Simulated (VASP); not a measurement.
VASP runs on MnSb (NiAs type) share one base input (PBE GGA, plane waves, VASP's PBE PAW potentials (set 64)) and change the settings named in each case.

### KPOINTS
```
Automatic
0
G
  8 8 5
```

**INCAR**
```
SYSTEM = MnSb
PREC = Accurate
ENCUT = 400
EDIFF = 1E-6
NELM = 100
ALGO = Normal
LREAL = .FALSE.
LASPH = .TRUE.
ISMEAR = 1
SIGMA = 0.1
GGA = PE
LMAXMIX = 4
ISPIN = 2
MAGMOM = 3.6 3.6 0.0 0.0
LORBIT = 10
LWAVE = .FALSE.
LCHARG = .FALSE.
ISIF = 2
```

File POSCAR:
```
MnSb
1
    2.0604710000    -3.6100190000     0.0000000000
    2.0604710000     3.6100190000     0.0000000000
    0.0000000000     0.0000000000     5.9004630000
Mn Sb
2 2
Direct
  0.0000000000   0.0000000000   0.5000000000
  0.0000000000   0.0000000000   0.0000000000
  0.3333330000   0.6666670000   0.2500000000
  0.6769530000   0.3436190000   0.7500000000
```

POTCAR, in this order: Mn_pv Sb (PBE.64 set). Program: vasp_std.

```
change     E(σ→0) (eV/atom)  pressure (GPa)  largest force (eV/Å)  −TS (eV)
---------  ----------------  --------------  --------------------  --------
base run            -6.5641           -3.80                 0.229   -0.0009
IVDW = 13           -6.9790      (withheld)                 0.227   -0.0009
IVDW = 12           -6.9447           -6.56                 0.227   -0.0009
GGA = PS            -7.0320           -7.53                 0.214   -0.0012
```

Q: What belongs in the gaps?

A: 
- IVDW = 13, pressure (GPa): -6.63

Energies of different potentials or functionals have different zeros. The moments were started parallel, and other spin orders were not tried in this run. Unless said otherwise, spin-orbit coupling is left out, though it shifts the bands of the heavy elements here.

Left out are runs that ran out of time, are held back, or changed the cell or the kind of run, fixed moments of cells without a moment, rows past the twelfth, gaps on odd meshes, pressures of charged cells and columns that move by less than the noise.

The compound is MnSb in the NiAs type structure. The cell was not relaxed at this level, it is distorted from the ideal structure.
